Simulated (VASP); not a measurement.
A convergence study with VASP on Ho (space group no. 194 when undisturbed): a few settings are varied, all else stays as given below, so the limit is that of these other settings. One atom is moved off its site, so that forces are finite.

```
Ho
1.0
    1.79537    -3.10967     0.00000
    1.79537     3.10967     0.00000
    0.00000     0.00000     5.63686
Ho
2
Direct
  0.33333   0.66667   0.25887
  0.66667   0.33333   0.75000
```
Starting moments (μB, in the order of the record's atoms Ho Ho): 4.0 4.0.

The numbers are results of PBE GGA, VASP's PBE PAW potentials (set 64) (plane waves; VASP 6.6.1), not measurements. The last row used: 300 eV cut-off, 11×11×6 Γ-centred mesh, Gaussian smearing of 0.10 eV, potentials Ho.

```tsv
setting	E (eV/atom)	pressure (GPa)	largest force (eV/Å)	moment (μB)	irreducible k-points
EDIFF = 1E-01	-6.3693	-11.72	0.202	7.284	84
EDIFF = 1E-02	-6.4095	5.37	0.229	7.340	84
EDIFF = 1E-03	-6.4339	0.86	0.200	7.189	84
EDIFF = 1E-04	-6.4342	1.25	0.207	7.172	84
EDIFF = 1E-05	-6.4342	___	0.204	___	84
EDIFF = 1E-06	-6.4343	1.18	0.204	7.146	84
EDIFF = 1E-07	-6.4343	___	0.204	7.146	84
EDIFF = 1E-08	-6.4343	1.20	0.204	7.141	84
EDIFF = 1E-10	-6.4343	1.20	0.204	7.141	84
```

Q: Complete the blanks.

A: 
- EDIFF = 1E-05, pressure (GPa): 1.14
- EDIFF = 1E-05, moment (μB): 7.148
- EDIFF = 1E-07, pressure (GPa): 1.19

Left out are rungs that failed or repeat a setting and relaxations that didn't move; long series are thinned to 24 rows.

The structure is a typed Ho crystal (space group no. 194). The cell was not relaxed at this level, it is distorted from the ideal structure. The spin order is the one that the start imposed; others were not tried in this run.
